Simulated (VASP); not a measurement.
VASP runs on Ta₂N (space group P-3m1) share one base input (PBE GGA, plane waves, VASP's PBE PAW potentials (set 64)) and change the settings named in each case.

**KPOINTS**
```
Regular mesh
0
Gamma
 12 12 7
```

### POSCAR
```
Ta2N
1
    3.1063230000     0.0000000000     0.0000000000
   -1.5531610000     2.6901550000     0.0000000000
    0.0000000000     0.0000000000     4.8596130000
Ta N
2 1
Direct
  0.6666670000   0.3333330000   0.7452900000
  0.3333330000   0.6666670000   0.2547100000
  0.0000000000   0.0000000000   0.0000000000
```

INCAR:
```
LREAL=.FALSE.
LWAVE=.FALSE.
ALGO=Normal   ! blocked Davidson
NELM=100   ! most electronic steps
SYSTEM=Ta2N
EDIFF=1E-6   ! SCF stop (eV)
ISMEAR=0   ! Gaussian
LCHARG=.FALSE.
PREC=Accurate
ISIF=2   ! forces and stress, cell fixed
LMAXMIX=6   ! l cut-off of mixed one-centre charges
SIGMA=0.05
GGA=PE   ! PBE
LASPH=.TRUE.   ! aspherical one-centre terms
ENCUT=400   ! plane-wave cut-off (eV)
```

POTCAR, in this order: Ta_pv N (PBE.64 set). Program: vasp_std.

Task: The input is changed, and against the base run the energy per atom (σ→0) rises by 0.165 eV/atom; the pressure rises by 3.30 GPa; the largest force increases by 1.804 eV/Å. Which change was made?
(A) GGA = PS
(B) GGA_COMPAT = .FALSE., LNONCOLLINEAR = .TRUE., LSORBIT = .TRUE., MAGMOM = 0.0 0.0 0.0 0.0 0.0 0.0 0.0 0.0 0.0, program vasp_ncl
(C) KPOINTS 3×3×2 Γ-centred mesh
(D) LDAU = .TRUE., LDAUJ = 0 0, LDAUL = 2 -1, LDAUTYPE = 2, LDAUU = 7.0 0

Result: C, KPOINTS 3×3×2 Γ-centred mesh

At this cut-off the stress carries a Pulay error, which pulls relaxed volumes low.

The structure comes from a computed database's Ta2N entry; how it stands against other phases isn't given here. The cell was not relaxed at this level, and it may have been scaled. The electron count is odd and the run is not spin-polarised, which forces a metal.
